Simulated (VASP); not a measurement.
Given:

```xyz
1
Lattice="-1.9335 1.9335 1.9335 1.9335 -1.9335 1.9335 1.9335 1.9335 -1.9335" Properties=species:S:1:pos:R:3 pbc="T T T"
Cs     0.0000     0.0000     0.0000
```

Method: PBE GGA, VASP's PBE PAW potentials (set 64) (plane waves; VASP). Run with 500 eV cut-off, 13×13×13 Γ-centred mesh, first-order Methfessel-Paxton smearing of 0.10 eV, potentials Cs_sv.

Energy and stress use the plane-wave basis of the starting cell.

Problem. The ions, cell shape and volume at an external pressure of 30.0 GPa are relaxed. Predict the relaxed structure.

Solution. 
```xyz
1
Lattice="-1.8679 1.8679 1.8679 1.8679 -1.8679 1.8679 1.8679 1.8679 -1.8679" Properties=species:S:1:pos:R:3 pbc="T T T"
Cs     0.0000     0.0000     0.0000
```
Space group Im-3m (229), at a tolerance of 0.03 Å.

Problem. How do energy and volume change from the first to the last step?

Solution. The energy (σ→0) changes by +436.0 meV/atom and the volume by -9.8 %, in 5 ionic steps.

```json
[
 {"step": "1", "E(σ→0) (eV)": "1.0442", "max force (eV/Å)": "0.000", "pressure (GPa)": "20.00", "volume (Å³)": "28.91"},
 {"step": "2", "E(σ→0) (eV)": "2.5644", "max force (eV/Å)": "0.000", "pressure (GPa)": "58.90", "volume (Å³)": "22.00"},
 {"step": "3", "E(σ→0) (eV)": "1.4474", "max force (eV/Å)": "0.000", "pressure (GPa)": "29.32", "volume (Å³)": "26.24"},
 {"step": "4", "E(σ→0) (eV)": "1.4700", "max force (eV/Å)": "0.000", "pressure (GPa)": "29.88", "volume (Å³)": "26.12"},
 {"step": "5", "E(σ→0) (eV)": "1.4801", "max force (eV/Å)": "0.000", "pressure (GPa)": "30.12", "volume (Å³)": "26.07"}
]
```

The crystal is Cs held in the bcc structure, which is hypothetical at this pressure: real caesium leaves bcc for other phases at much lower pressures. This run relaxes it under an external pressure of 30 GPa. Symmetry was kept, so distortions that lower it aren't found.
